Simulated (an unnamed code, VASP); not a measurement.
# GeRu2C: VASP beside the unnamed code

Wanted: the spread between two codes on one cell, functional and k mesh. The cell is invented: As first built, before any earlier steps moved the atoms: it takes the ZrC structure with some of its atoms replaced by other elements, volume scaled by an estimate. It may not be a known or stable phase. The cell is taken from a series of runs on this material, whose earlier steps may have relaxed or scaled it; both programs get it as it stands.

Method: plane waves, with VASP 6.6.1 beside it; electric field gradients at LDA and single point at LDA, in the unnamed code.

## (1) The structure

Symmetry: R-3m, No. 166, trigonal system. Conventional cell: a = 2.920 Å, b = 2.920 Å, c = 19.182 Å, α = 90.00°, β = 90.00°, γ = 120.00°. Ru has 3 C at 2.08 Å and 3 Ge at 2.61 Å nearest. Nearest to Ge lie 6 Ru at 2.61 Å. C has 6 Ru at 2.08 Å nearest. As first built, before any earlier steps moved the atoms: sites of the ZrC structure (space group 225) filled with other elements, volume scaled by an estimate. Farther neighbours are not listed.

As a file:

```cif
data_structure
_symmetry_space_group_name_H-M 'R-3m:H'
_symmetry_Int_Tables_number 166
_cell_length_a 2.9204
_cell_length_b 2.9204
_cell_length_c 19.1819
_cell_angle_alpha 90.000
_cell_angle_beta 90.000
_cell_angle_gamma 120.000
_cell_volume 141.68
loop_
_atom_site_label
_atom_site_type_symbol
_atom_site_symmetry_multiplicity
_atom_site_Wyckoff_symbol
_atom_site_fract_x
_atom_site_fract_y
_atom_site_fract_z
_atom_site_occupancy
Ru1 Ru 6 c 0.00000 0.00000 0.77019 1
Ge1 Ge 3 a 0.00000 0.00000 0.00000 1
C1 C 3 b 0.66667 0.33333 0.83333 1
```

## (2) the unnamed code: electric field gradients, LDA

The unnamed code runs on its default PAW (the set named soft_2) files.

Field gradients test the density near the nuclei, where the PAW reconstruction matters most.

File input.yaml:

```yaml
crystal:
  lattice:
    - [1.4601751065, 0.8430326957, 6.3939829417]
    - [-1.4601751065, 0.8430326957, 6.3939829417]
    - [0.0, -1.6860653913, 6.3939829417]
  atoms:
    - { symbol: Ru, position: [0.7701896776, 0.7701896776, 0.7701896776] }
    - { symbol: Ru, position: [0.2298103224, 0.2298103224, 0.2298103224] }
    - { symbol: Ge, position: [0.0, 0.0, 0.0] }
    - { symbol: C, position: [0.5, 0.5, 0.5] }
hamiltonian:
  xc: lda
  pseudopotentials: { kind: paw }
kpoints:
  mp_grid: { grid: [8, 8, 8] }
scf:
  occupations: { method: gaussian, width: 0.05 }
  n_extra_bands: 5
output:
  forces: true
  stress: true
  eigenvalues: true
  efg: {}
```

Run with:

```sh
dft run input.yaml --threads 2 --pin off --max-ram 4608MiB --backend cpu --events-out ev --progress --plain --runs-dir out
```

Numbers of over 12 decimals in the logs are rounded to 6 here.

The program printed:

```text
basis.fft_grid_basis auto: the FFT boxes are laid along the combinations [[1, 0, -1], [0, 1, -1], [0, 0, 1]] of the cell's own vectors, 2.920, 2.920 and 6.613 Å long. The dense box has 20×20×45 points. Along the cell's own vectors, as sized, it would have 45×45×45, 5.06 times as many. Of the 12 symmetry operations that the crystal satisfies within crystal.symmetry.tolerance (time reversal apart; of a slab, those that [...]
scf.n_extra_bands = 5 over 25 filled bands (N_el = 50.0): the run solves 30 bands
Ru: output.efg is read without spin–orbit coupling, which moves field gradients at and beside such atoms by some per cent and up to a factor of two; PAW files take it under magnetization.noncollinear and magnetization.spin_orbit
Engine: dft, aarch64-unknown-linux-gnu
Pseudopotentials: kind: paw
Pseudopotential: Ru, paw, valence charge 16, recommended cutoff 420 eV (normal), Ru.paw
Pseudopotential: Ge, paw, valence charge 14, recommended cutoff 420 eV (normal), Ge.paw
Pseudopotential: C, paw, valence charge 4, recommended cutoff 420 eV (normal), C.paw
Functional definition: SPW92
  exchange = slater_x
  correlation = pw_c
Crystal: 4 atoms, lattice volume = 47.225 Å³
Basis set: ecut = 420 eV, 909 PW (Γ), FFT grids on a1−a3, a2−a3, a3
Bands: 30, of which v1, the nominal top of the filled ones, is band 25 counted from 1 (24 counted from 0)
Symmetry: 12 space group operations
Space group: R-3m (ITA 166), of the structure as read, at distance tolerance 3.6e-5 Å
k-points: 65 of 512
Non-local potential: Ru, projectors of the file, l = 0: 3, l = 1: 2, l = 2: 2, l = 3: 1
Non-local potential: Ge, projectors of the file, l = 0: 2, l = 1: 2, l = 2: 3, l = 3: 1
Non-local potential: C, projectors of the file, l = 0: 2, l = 1: 2, l = 2: 1
PAW form: soft (Blöchl's): semilocal exchange-correlation on the pseudo side does not see the compensation charge
PAW frozen core: Ru, regenerated for the run's functional, and the local potential with it (the file was generated under x = pbe(κ = 0.804, μ = 0.219515), c = pbe(β = 0.066725))
PAW frozen core: Ge, regenerated for the run's functional, and the local potential with it (the file was generated under x = pbe(κ = 0.804, μ = 0.219515), c = pbe(β = 0.066725))
PAW frozen core: C, regenerated for the run's functional, and the local potential with it (the file was generated under x = pbe(κ = 0.804, μ = 0.219515), c = pbe(β = 0.066725))
PAW one-centre angular grid: Ru, 590 points (default); XC on 64 Gauss nodes
PAW one-centre angular grid: Ge, 590 points (default); XC on 64 Gauss nodes
PAW one-centre angular grid: C, 110 points (default); XC on 64 Gauss nodes
Initial density: superposition of atomic densities (neutral atoms: chi_scale 0, normalization atom), corrected by the library's trained network
Initial wavefunctions: pseudopotential atomic-orbital guess
Functional: x = slater, c = lda
SCF iter   1: F=—  HF=-15974.594558 eV  |F-HF|=—  |Δ(HF+E_count)|=         —  Δρ=1.07e-2  dr2=6.88e-2  ethr=1.77e-3  ⟨swp⟩=5.5  Hψ=7541  notcnv=0
preconditioner: auto → Kerker (q_TF=auto, 2.754 Å⁻¹)  [metal: Δε(μ)=0.017 eV  Ē_g=13.346 eV  σ=0.050 eV  W_gap=0.19  n_scr=16 (ndim 8)  ℏωp=31.5 eV  f_vac=0.000  D(μ)=3.41/eV (n_scr^D=42)]
SCF iter   2: F=—  HF=-15974.587775 eV  |F-HF|=—  |Δ(HF+E_count)|=   6.78e-3  Δρ=5.40e-3  dr2=2.46e-2  ethr=1.38e-4  ⟨swp⟩=1.0  Hψ=2472  notcnv=0
SCF iter   3: F=—  HF=-15974.584705 eV  |F-HF|=—  |Δ(HF+E_count)|=   3.07e-3  Δρ=9.95e-4  dr2=7.57e-4  ethr=4.92e-5  ⟨swp⟩=2.0  Hψ=2501  notcnv=0
SCF iter   4: F=—  HF=-15974.584365 eV  |F-HF|=—  |Δ(HF+E_count)|=   3.40e-4  Δρ=5.36e-4  dr2=3.21e-4  ethr=1.51e-6  ⟨swp⟩=2.0  Hψ=2865  notcnv=0
SCF iter   5: F=—  HF=-15974.584289 eV  |F-HF|=—  |Δ(HF+E_count)|=   7.66e-5  Δρ=1.72e-4  dr2=9.62e-6  ethr=6.41e-7  ⟨swp⟩=2.0  Hψ=2940  notcnv=0
SCF iter   6: F=—  HF=-15974.584289 eV  |F-HF|=—  |Δ(HF+E_count)|=   6.70e-7  Δρ=3.36e-5  dr2=1.13e-6  ethr=1.92e-8  ⟨swp⟩=2.0  Hψ=3223  notcnv=0  defer=2
SCF iter   7: F=-15974.584289 eV  HF=-15974.584289 eV  |F-HF|=1.82e-8  |Δ(HF+E_count)|=   2.15e-7  Δρ=9.76e-6  dr2=4.31e-8  ethr=2.00e-10  ⟨swp⟩=4.8  Hψ=8825  notcnv=0
SCF 1 converged in 7 iterations: F = -15974.584289 eV  dr2 = 4.31e-8
  greatest PAW one-centre occupation: 0.999 electrons in one spin orbital (limit 2), on the Ru atom at site 1 (counted from 0), in its partial waves of l = 0
SCF converged after 7 iterations
Free energy (F): -15974.584289 eV
Harris-Foulkes:  -15974.584289 eV  (|F-HF|=1.82e-8)
Internal energy: -15974.579995 eV  (E = F + TS)
E sigma→0 (E₀):  -15974.582142 eV
Entropy (-TS):   -0.004294 eV (-1.073 meV/atom)
Fermi energy:    19.842453 eV
--- Per-component energies (eV) ---
  E_band       = -182.311747
  E_kinetic    = 1237.237261
  E_local      = -4676.774082  (includes V_loc(G=0)·N_el)
  E_nonlocal   = 1150.475267
  E_hartree    = 1743.790079
  E_xc         = -504.522335
  E_vxc        = -605.633873  (∫ρ·V_xc dr)
  E_paw        = -8716.926890  (= ΣΔE_a)
  E_vpaw       = -775.198449  (= ΣTr[D̂ρ^β])
  E_aug_tail   = -0.000253  (compensation charges beyond the density's cutoff)
  E_ewald      = -6210.973572
  E_core_change = 3.114529  (= ΣΔE_core)
  E_smearing   = -0.004294  (= −TS)
  E_closure    = -0.000000  (closes the sum)
  Σ components = -15974.584289   (vs F -15974.584289, Δ=0.00e0)
--- Forces (eV/Å), atoms counted from 1 ---
  atom   1  Ru     0.00000000     0.00000000     0.03825639
  atom   2  Ru     0.00000000    -0.00000000    -0.03825639
  atom   3  Ge    -0.00000000     0.00000000    -0.00000000
  atom   4  C      0.00000000    -0.00000000     0.00000000
  max |Σ_I F_I| component: 9.25e-18 eV/Å
--- Stress (GPa, compression-positive) ---
       -0.873917       0.000000       0.000000
        0.000000      -0.873917      -0.000000
        0.000000      -0.000000      -1.137824
  P = ⅓ Tr σ = -0.9619 GPa (-9.619 kbar)
--- PAW observables at the nuclei: V_zz in 10²¹ V/m², potentials from the cell's mean, atoms counted from 1 ---
  atom   1  Ru V_zz =    -0.127684   η = 0.0000   by run symmetry: allowed
            electrostatic potential = -6801.956988 V   contact ρ = none
  atom   2  Ru V_zz =    -0.127684   η = 0.0000   by run symmetry: allowed
            electrostatic potential = -6801.956988 V   contact ρ = none
  atom   3  Ge V_zz =   -16.971542   η = 0.0000   by run symmetry: allowed
            electrostatic potential = -4333.506069 V   contact ρ = none
  atom   4  C  V_zz =    -0.009164   η = 0.0000   by run symmetry: allowed
            electrostatic potential = -426.521991 V   contact ρ = none
--- Band table (eV; the first three rows and the last of 65) ---
  k-point 0: bands = [... 21 lower, 17.1040, 18.1082, 18.1082, 18.9622, 18.9622, 21.2486, 23.6708, 23.6708, ... 1 higher]
  k-point 1: bands = [... 21 lower, 17.4016, 17.9555, 18.0502, 19.0289, 19.0625, 21.8786, 23.4982, 23.8600, ... 1 higher]
  k-point 2: bands = [... 21 lower, 17.8244, 17.9897, 18.4809, 19.1248, 19.1344, 22.1044, 22.7591, 24.0870, ... 1 higher]
  k-point 64: bands = [... 21 lower, 17.0644, 18.0297, 18.0297, 18.9025, 18.9025, 21.0859, 24.1473, 24.1473, ... 1 higher]
```

Elapsed: 4.1 s, on 2 threads of Arm Neoverse V1, shared host; peak memory 0.42 GiB.

The run ends at a pressure of -0.96 GPa, with forces up to 0.038 eV/Å.

[end of part 1 of 2]

[Lines on the potential files, build, host, timing and source positions are cut from VASP's logs without a mark.]

[Logs are printed without paths, hosts, clocks, repeated set-up lines and the standing remarks that a program may print on its own settings, such as how far it seeks lower states.]

[Hosts, paths, dates, database ids (printed as entryN), source tags and the programs' standing remarks are cut or masked in the printed files.]
